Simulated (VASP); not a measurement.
These are modified Becke-Johnson potential (mBJ), VASP's PBE PAW potentials (set 64) (plane waves; VASP 6.6.1) values and carry that method's errors.

VASP ran on this input.

File KPOINTS:
```
Automatic mesh
0
Gamma
  6 6 4
0 0 0
```

File KPOINTS_OPT:
```
k-points along high-symmetry lines
7
Line-mode
Reciprocal
  0.000000   0.000000   0.000000 ! GAMMA
  0.500000  -0.000000   0.000000 ! M

  0.500000  -0.000000   0.000000 ! M
  0.333333   0.333333   0.000000 ! K

  0.333333   0.333333   0.000000 ! K
  0.000000   0.000000   0.000000 ! GAMMA

  0.000000   0.000000   0.000000 ! GAMMA
  0.000000   0.000000   0.500000 ! A

  0.000000   0.000000   0.500000 ! A
  0.500000  -0.000000   0.500000 ! L

  0.500000  -0.000000   0.500000 ! L
  0.333333   0.333333   0.500000 ! H

  0.333333   0.333333   0.500000 ! H
  0.000000   0.000000   0.500000 ! A

  0.500000  -0.000000   0.500000 ! L
  0.500000  -0.000000   0.000000 ! M

  0.333333   0.333333   0.500000 ! H
  0.333333   0.333333   0.000000 ! K
```

POSCAR:
```
ZrSe2
1
    1.9052554822    -3.2999995314     0.0000000000
    1.9052554822     3.2999995314     0.0000000000
    0.0000000000     0.0000000000     6.8962711347
Zr Se
1 2
Direct
  0.0000000000   1.0000000000   0.0000000000
  0.3333330000   0.6666670000   0.2286665964
  0.6666670000   0.3333330000   0.7713334036
```

INCAR:
```
ALGO  =  Normal
EDIFF  =  1E-6
ENCUT  =  520
ISIF  =  0
ISMEAR  =  0
LASPH  =  .TRUE.
LCHARG  =  .FALSE.
LMAXMIX  =  4
LMIXTAU  =  .TRUE.
LREAL  =  .FALSE.
LWAVE  =  .FALSE.
METAGGA  =  MBJ
NELM  =  200
PREC  =  Accurate
SIGMA  =  0.05
SYSTEM  =  ZrSe2
```

POTCAR, in this order: Zr_sv Se (PBE.64 set). Program: vasp_std. Read from the step before: WAVECAR.

### Question
What will the output report for the number of irreducible k-points (NKPTS), largest plane-wave count, number of space-group operations, FFT grid (NGX, NGY, NGZ)?

### Answer

| Quantity | Result |
|---|---|
| number of irreducible k-points (NKPTS) | 24 |
| largest plane-wave count | 2358 |
| number of space-group operations | 12 |
| FFT grid (NGX, NGY, NGZ) | 28 × 28 × 54 |

The compound is ZrSe2 in the 1T layered structure. It was relaxed first, which changed the volume by +15 %. The cell's shape comes from a PBE relaxation.
